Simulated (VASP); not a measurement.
# TmB4 in VASP: a series of runs

Runs on TmB4. Level: PBE. Tasks: single point.

All numbers are computed with VASP 6.6.1; they aren't measurements. Logs are shortened: lines on timing, memory, paths and dates and some standing lists are left out, and cuts for length are marked.

## 1. The cell of the first run

It takes space group I-43m (No. 217, cubic). Conventional cell: a = 5.420 Å, b = 5.420 Å, c = 5.420 Å, α = 90.00°, β = 90.00°, γ = 90.00°. Within 3.1 Å of Tm (site symmetry -43m) lie 8 B at 2.34 to 2.35 Å. Within 3.1 Å of B (site symmetry 3m) lie 2 Tm at 2.34 to 2.35 Å and 6 B at 2.71 Å.

The cell was built from a structure type or drawn by symmetry, and may not be a known phase.

## 2. Single point, PBE

The input, INCAR:

```
  PREC = Accurate
  ENCUT = 500
  EDIFF = 1E-6
  ISMEAR = 0
  SIGMA = 0.2
  LREAL = F
  LASPH = T
  NELM = 200
  ALGO = Normal
  ISIF = 2
  LWAVE = F
  LCHARG = F
  GGA = PE
  NBANDS = 18
  GGA_COMPAT = F
  LMAXMIX = 6
```

The input, KPOINTS:

```
Automatic mesh
0
Gamma
  4 4 4
```

The input, POSCAR:

```
TmB4
1.0
   -2.7101137225      2.7101137225      2.7101137225
    2.7101137225     -2.7101137225      2.7101137225
    2.7101137225      2.7101137225     -2.7101137225
Tm B
1 4
Direct
    0.0000000000      0.0000000000      0.0000000000
    0.4985883248      0.4985883248      0.4985883248
    0.5014116752      0.0000000000      0.0000000000
    0.0000000000      0.0000000000      0.5014116752
    0.0000000000      0.5014116752      0.0000000000
```

Potentials or basis: VASP PAW PBE potentials, release 64 (Tm_3, B), 4f in core.

The run is started by

```bash
> cat potpaw_PBE.64/Tm_3/POTCAR potpaw_PBE.64/B/POTCAR > POTCAR
> mpirun -np 1 vasp_std > vasp.out
```

OUTCAR:

```text
PREC = Accurate
   ENCUT = 500
   EDIFF = 1E-6
   ISMEAR = 0
   LREAL = F
   LASPH = T
   NELM = 200
   ISIF = 2
   GGA = PE

 ion  position               nearest neighbor table
   1  0.000  0.000  0.000-   2 2.34   3 2.34   4 2.34   5 2.34   5 2.35   4 2.35   3 2.35   2 2.35

   2  0.499  0.499  0.499-   1 2.34   1 2.35
   3  0.501  0.000  0.000-   1 2.34   1 2.35
   4  0.000  0.000  0.501-   1 2.34   1 2.35
   5  0.000  0.501  0.000-   1 2.34   1 2.35

  LATTYP: Found a body centered cubic cell.
 ALAT       =     5.4202274450

  Lattice vectors:

 A1 = (  -2.7101137225,   2.7101137225,   2.7101137225)
 A2 = (   2.7101137225,  -2.7101137225,   2.7101137225)
 A3 = (   2.7101137225,   2.7101137225,  -2.7101137225)

Analysis of symmetry for initial positions (statically):
=====================================================================
 Subroutine PRICEL returns:
 Original cell was already a primitive cell.

 Routine SETGRP: Setting up the symmetry group for a
 body centered cubic supercell.

 Subroutine GETGRP returns: Found 24 space group operations
 (whereof 24 operations were pure point group operations)
 out of a pool of 48 trial point group operations.

The static configuration has the point symmetry T_d .

Analysis of symmetry for dynamics (positions and initial velocities):
=====================================================================
 Subroutine PRICEL returns:
 Original cell was already a primitive cell.

 Routine SETGRP: Setting up the symmetry group for a
 body centered cubic supercell.

 Subroutine GETGRP returns: Found 24 space group operations
 (whereof 24 operations were pure point group operations)
 out of a pool of 48 trial point group operations.

The dynamic configuration has the point symmetry T_d .

 Subroutine INISYM returns: Found 24 space group operations
 (whereof 24 operations are pure point group operations),
 and found     1 'primitive' translations

----------------------------------------------------------------------------------------

                                     Primitive cell

  volume of cell :      79.6201

  direct lattice vectors                    reciprocal lattice vectors
    -2.710113723  2.710113723  2.710113723     0.000000000  0.184494103  0.184494103
     2.710113723 -2.710113723  2.710113723     0.184494103  0.000000000  0.184494103
     2.710113723  2.710113723 -2.710113723     0.184494103  0.184494103  0.000000000

  length of vectors
     4.694054662  4.694054662  4.694054662     0.260914063  0.260914063  0.260914063

  position of ions in fractional coordinates (direct lattice)
     0.000000000  0.000000000  0.000000000
     0.498588325  0.498588325  0.498588325
     0.501411675  0.000000000  0.000000000
     0.000000000  0.000000000  0.501411675
     0.000000000  0.501411675  0.000000000

  ion indices of the primitive-cell ions
   primitive index   ion index
                 1           1
                 2           2
                 3           3
                 4           4
                 5           5

----------------------------------------------------------------------------------------

 KPOINTS: Automatic mesh

Automatic generation of k-mesh.
 Grid dimensions read from file:
 generate k-points for:    4    4    4

 Generating k-lattice:

  Cartesian coordinates                     Fractional coordinates (reciprocal lattice)
     0.000000000  0.046123526  0.046123526     0.250000000  0.000000000  0.000000000
     0.046123526  0.000000000  0.046123526     0.000000000  0.250000000  0.000000000
     0.046123526  0.046123526  0.000000000     0.000000000  0.000000000  0.250000000

  Length of vectors
     0.065228516  0.065228516  0.065228516

  Shift w.r.t. Gamma in fractional coordinates (k-lattice)
     0.000000000  0.000000000  0.000000000

 Subroutine IBZKPT returns following result:
 ===========================================

 Found      8 irreducible k-points:

 Following reciprocal coordinates:
            Coordinates               Weight
  0.000000  0.000000  0.000000      1.000000
  0.250000  0.000000  0.000000     12.000000
  0.500000  0.000000  0.000000      6.000000
  0.250000  0.250000  0.000000     24.000000
  0.250000  0.250000  0.250000      2.000000
 -0.250000  0.250000  0.250000      6.000000
  0.500000  0.500000  0.250000     12.000000
  0.500000  0.500000  0.500000      1.000000
   k-points           NKPTS =      8   k-points in BZ     NKDIM =      8   number of bands    NBANDS=     18
   number of dos      NEDOS =    301   number of ions     NIONS =      5
   total plane-waves  NPLWV =  46656
   dimension x,y,z NGX =    36 NGY =   36 NGZ =   36
   dimension x,y,z NGXF=    72 NGYF=   72 NGZF=   72
   ions per type =               1   4
   NGX,Y,Z   is equivalent  to a cutoff of  12.75, 12.75, 12.75 a.u.
   NGXF,Y,Z  is equivalent  to a cutoff of  25.50, 25.50, 25.50 a.u.
 SYSTEM =  unknown system
   PREC   = accura    normal or accurate (medium, high low for compatibility)
   ISTART =      0    job   : 0-new  1-cont  2-samecut
   ICHARG =      2    charge: 1-file 2-atom 10-const
   ISPIN  =      1    spin polarized calculation?
   LNONCOLLINEAR =      F non collinear calculations
   LSORBIT =      F    spin-orbit coupling
   LASPH  =      T    aspherical Exc in radial PAW
   ENCUT  =  500.0 eV  36.75 Ry    6.06 a.u.   8.56  8.56  8.56*2*pi/ulx,y,z
   NELM   =    200;   NELMIN=  2; NELMDL= -5     # of ELM steps
   EDIFF  = 0.1E-05   stopping-criterion for ELM
   LREAL  =      F    real-space projection
   EDIFFG = 0.1E-04   stopping-criterion for IOM
   NSW    =      0    number of steps for IOM
   IBRION =     -1    ionic relax: 0-MD 1-quasi-New 2-CG
   NFREE  =      0    steps in history (QN), initial steepest desc. (CG)
   ISIF   =      2    stress and relaxation
   ISYM   =      2    0-nonsym 1-usesym 2-fastsym
   POTIM  = 0.5000    time-step for ionic-motion
   TEBEG  =    0.0;   TEEND  =   0.0 temperature during run
   PSTRESS=    0.0 pullay stress
   NELECT =      21.0000    total number of electrons
   NUPDOWN=      -1.0000    fix difference up-down
   EMIN   =  10.00;   EMAX   =-10.00  energy-range for DOS
   EFERMI =   0.00;   METHOD = LEGACY
   ISMEAR =     0;   SIGMA  =   0.20  broadening in eV -4-tet -1-fermi 0-gaus
   EFERMI_NEDOS =   21; number of points for ismear=-14 and -15
   IALGO  =     38    algorithm
   IMIX   =      4    mixing-type and parameters
     AMIX     =   0.40;   BMIX     =  1.00
     AMIX_MAG =   1.60;   BMIX_MAG =  1.00
  volume/ion in A,a.u.               =      15.92       107.46
  Fermi-wavevector in a.u.,A,eV,Ry     =   1.049882  1.983989 14.997047  1.102252
  Thomas-Fermi vector in A             =   2.184862
   LORBIT       =      0    0 simple, 1 ext, 2 COOP (PROOUT), +10 PAW based schemes
   GGA     = PE    functional components
   LHFCALC =     F    Hartree Fock is set to
   AEXX    =    0.0000 exact exchange contribution
   IVDW    =     0    specifies the selected vdW correction
   LEPSILON=     F    determine dielectric tensor
   LRPA    =     F    only Hartree local field effects (RPA)
 non-spin polarized calculation
 Gauss-broadening in eV      SIGMA  =   0.20
  energy-cutoff  :      500.00
  volume of cell :       79.62
 maximum number of plane-waves:      2038
 NGX is ok and might be reduce to    36
   NGX = 17   NGY = 17   NGZ = 17

 number of electron      20.9999998 magnetization

 Free energy of the ion-electron system (eV)
  ---------------------------------------------------
  ext. energy  EPLUGINS =         0.00000000
  ---------------------------------------------------
  free energy    TOTEN  =       -19.06489666 eV

  energy without entropy =      -18.96238378  energy(sigma->0) =      -19.01364022

 E-fermi :   1.2402     XC(G=0):  -9.6466

 val. band max:        1.2158661001   @ k =   0.2500   0.2500   0.0000
 cond. band min:       1.4232037157   @ k =   0.2500   0.0000   0.0000
 fundamental gap:      0.2073376155
 Fermi energy:         1.2402354106

 k-point     1 :       0.0000    0.0000    0.0000
  band No.  band energies     occupation
      1     -21.5481      2.00000
      2     -21.5481      2.00000
      3     -21.5481      2.00000
      4      -7.3926      2.00000
      5      -2.5701      2.00000
      6      -2.5701      2.00000
[... 10 lines left out ...]
     17       6.4806      0.00000
     18       6.4810      0.00000

 k-point     2 :       0.2500    0.0000    0.0000
  band No.  band energies     occupation
      1     -21.5602      2.00000
      2     -21.5512      2.00000
      3     -21.5464      2.00000
      4      -6.7690      2.00000
      5      -3.2827      2.00000
      6      -3.0666      2.00000
[... 10 lines left out ...]
     17       6.7334      0.00000
     18       6.8035      0.00000

 k-point     3 :       0.5000    0.0000    0.0000
  band No.  band energies     occupation
      1     -21.5722      2.00000
      2     -21.5542      2.00000
      3     -21.5448      2.00000
      4      -5.5654      2.00000
      5      -4.5347      2.00000
      6      -3.4183      2.00000
[... 10 lines left out ...]
     17       5.5631      0.00000
     18       7.1190      0.00000

 k-point     4 :       0.2500    0.2500    0.0000
  band No.  band energies     occupation
      1     -21.5672      2.00000
      2     -21.5564      2.00000
      3     -21.5477      2.00000
      4      -5.6776      2.00000
      5      -3.8445      2.00000
      6      -3.8381      2.00000
[... 10 lines left out ...]
     17       5.8131      0.00000
     18       6.2009      0.00000

 k-point     5 :       0.2500    0.2500    0.2500
  band No.  band energies     occupation
      1     -21.5580      2.00000
      2     -21.5580      2.00000
      3     -21.5580      2.00000
      4      -4.5133      2.00000
      5      -4.1826      2.00000
      6      -4.1826      2.00000
[... 10 lines left out ...]
     17       4.6414      0.00000
     18       4.6414      0.00000

 k-point     6 :      -0.2500    0.2500    0.2500
  band No.  band energies     occupation
      1     -21.5590      2.00000
      2     -21.5547      2.00000
      3     -21.5547      2.00000
      4      -6.1436      2.00000
      5      -3.2720      2.00000
      6      -3.2720      2.00000
[... 10 lines left out ...]
     17       6.5788      0.00000
     18       7.1463      0.00000

 k-point     7 :       0.5000    0.5000    0.2500
  band No.  band energies     occupation
      1     -21.5672      2.00000
      2     -21.5582      2.00000
      3     -21.5536      2.00000
      4      -4.8519      2.00000
      5      -4.1695      2.00000
      6      -3.4451      2.00000
[... 10 lines left out ...]
     17       6.1650      0.00000
     18       7.3396      0.00000

 k-point     8 :       0.5000    0.5000    0.5000
  band No.  band energies     occupation
      1     -21.5622      2.00000
      2     -21.5622      2.00000
      3     -21.5622      2.00000
      4      -3.4599      2.00000
      5      -3.4599      2.00000
      6      -3.4599      2.00000
[... 10 lines left out ...]
     17       7.7950      0.00000
     18       7.7950      0.00000

------------------------ aborting loop because EDIFF is reached ----------------------------------------

  FORCE on cell =-STRESS in cart. coord.  units (eV):
  Direction    XX          YY          ZZ          XY          YZ          ZX
  --------------------------------------------------------------------------------------
  -------------------------------------------------------------------------------------
  Total        0.6425963      0.6425963      0.6425963     -0.0000000     -0.0000000     -0.0000000
  in kB       12.9308265     12.9308265     12.9308265     -0.0000000     -0.0000000     -0.0000000
  external PRESSURE =      12.9308265 kB  Pullay stress =       0.0000000 kB

 VOLUME and BASIS-vectors are now :
 -----------------------------------------------------------------------------
  energy-cutoff  :      500.00
  volume of cell :       79.62
      direct lattice vectors                 reciprocal lattice vectors
    -2.710113723  2.710113723  2.710113723     0.000000000  0.184494103  0.184494103
     2.710113723 -2.710113723  2.710113723     0.184494103  0.000000000  0.184494103
     2.710113723  2.710113723 -2.710113723     0.184494103  0.184494103  0.000000000

 POSITION                                       TOTAL-FORCE (eV/Angst)
 -----------------------------------------------------------------------------------
      0.00000      0.00000      0.00000        -0.000000      0.000000     -0.000000
      1.35123      1.35123      1.35123         0.070280      0.070280      0.070280
     -1.35888      1.35888      1.35888         0.070280     -0.070280     -0.070280
      1.35888      1.35888     -1.35888        -0.070280     -0.070280      0.070280
      1.35888     -1.35888      1.35888        -0.070280      0.070280     -0.070280
 -----------------------------------------------------------------------------------
    total drift:                               -0.000000     -0.000000     -0.000000

  FREE ENERGIE OF THE ION-ELECTRON SYSTEM (eV)
  ---------------------------------------------------
  free  energy   TOTEN  =       -19.0648966620 eV

  energy  without entropy=      -18.9623837818  energy(sigma->0) =      -19.01364022
```

It took 24 s on 1 thread of AMD EPYC 7R43 (Zen 3), shared host; peak memory 0.17 GiB.

Results:

| Quantity | Value |
| --- | --- |
| Free energy | -19.0649 eV |
| Pressure | 1.3 GPa |
| Largest force | 0.122 eV/Å |
| Band gap on the k mesh | zero (an odd number of electrons rules out a gap without spin polarisation) |

Forces in eV/Å, atoms in the order of the input:
```
Tm   0.000  0.000  0.000
B    0.070  0.070  0.070
B    0.070 -0.070 -0.070
B   -0.070 -0.070  0.070
B   -0.070  0.070 -0.070
```

Caveat: the k points lie up to 0.41 Å⁻¹ apart, too coarse for converged energies and pressures of a metal; spin-orbit coupling is left out, which moves the levels of the heavy elements; the 4f electrons are frozen in the core, so they carry no moment and show no levels. Spin polarisation is off, so any magnetic state and its effect on volume and gap are missing.

## 3. Single point, PBE

This run uses another cell than the first one, of 15.83 Å³/atom.

The input, INCAR:

```
PREC = Accurate
ENCUT = 500
EDIFF = 1E-6
ISMEAR = 0
SIGMA = 0.2
LREAL = False
LASPH = True
NELM = 200
ALGO = Normal
ISIF = 2
LWAVE = False
LCHARG = False
GGA = PE
NBANDS = 18
GGA_COMPAT = False
LMAXMIX = 6
```

The input, KPOINTS:

```
Automatic mesh
0
Gamma
  5 5 5
```

The input, POSCAR:

```
TmB4
1.0
   -2.7048735137      2.7048735137      2.7048735137
    2.7048735137     -2.7048735137      2.7048735137
    2.7048735137      2.7048735137     -2.7048735137
Tm B
1 4
Direct
    0.0000000000      0.0000000000      0.0000000000
    0.5000000000      0.5000000000      0.5000000000
    0.0000000000      0.0000000000      0.5000000000
    0.0000000000      0.5000000000      0.0000000000
    0.5000000000      0.0000000000      0.0000000000
```

Potentials or basis: VASP PAW PBE potentials, release 64 (Tm_3, B), 4f in core.

The run is started by

```bash
> cat potpaw_PBE.64/Tm_3/POTCAR potpaw_PBE.64/B/POTCAR > POTCAR
> mpirun -np 1 vasp_std > vasp.out
```

It took 30 s on 1 thread of AMD EPYC 7R43 (Zen 3), shared host; peak memory 0.17 GiB.

The run converged. Its results:

```
Free energy            : -19.0503 eV
Pressure               : 1.1 GPa
Band gap on the k mesh : zero (an odd number of electrons rules out a gap without spin polarisation)
```

Levels at points of the mesh, in eV from the Fermi level:
```csv
k point,band 8,band 9,band 10,band 11,band 12,band 13
"(0.00, 0.00, 0.00)",-0.52,-0.52,-0.52,0.39,0.39,0.39
```

Caveat: spin-orbit coupling is left out, which moves the levels of the heavy elements; the 4f electrons are frozen in the core, so they carry no moment and show no levels.
